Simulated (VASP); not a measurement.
```
CELL_PARAMETERS angstrom
      4.81428     0.00000     0.00000
      0.00000     4.81428     0.00000
      0.00000     0.00000     7.44055
ATOMIC_POSITIONS crystal
  Te 0.98292 0.98292 0.50000
  Te 0.51708 0.48292 0.75000
  Te 0.01708 0.01708 0.00000
  Te 0.48292 0.51708 0.25000
  O  0.75030 0.85889 0.30658
  O  0.64111 0.25030 0.55658
  O  0.24970 0.14111 0.80658
  O  0.35889 0.74970 0.05658
  O  0.25030 0.64111 0.44342
  O  0.14111 0.24970 0.19342
  O  0.74970 0.35889 0.94342
  O  0.85889 0.75030 0.69342
```

Level of theory: PBEsol GGA, VASP's PBE PAW potentials (set 64) (plane waves; VASP). Numerical set-up: 520 eV cut-off, 6×6×4 Γ-centred mesh, Gaussian smearing of 0.010 eV, potentials Te O.

### Question
What does the run give for the energy per atom (σ→0)?

### Answer

| Item | Result |
|---|---|
| energy per atom (σ→0) | -5.720 eV/atom |

The structure comes from a computed database's TeO2 entry (P4_12_12); how it stands against other phases isn't given here. It was relaxed first.
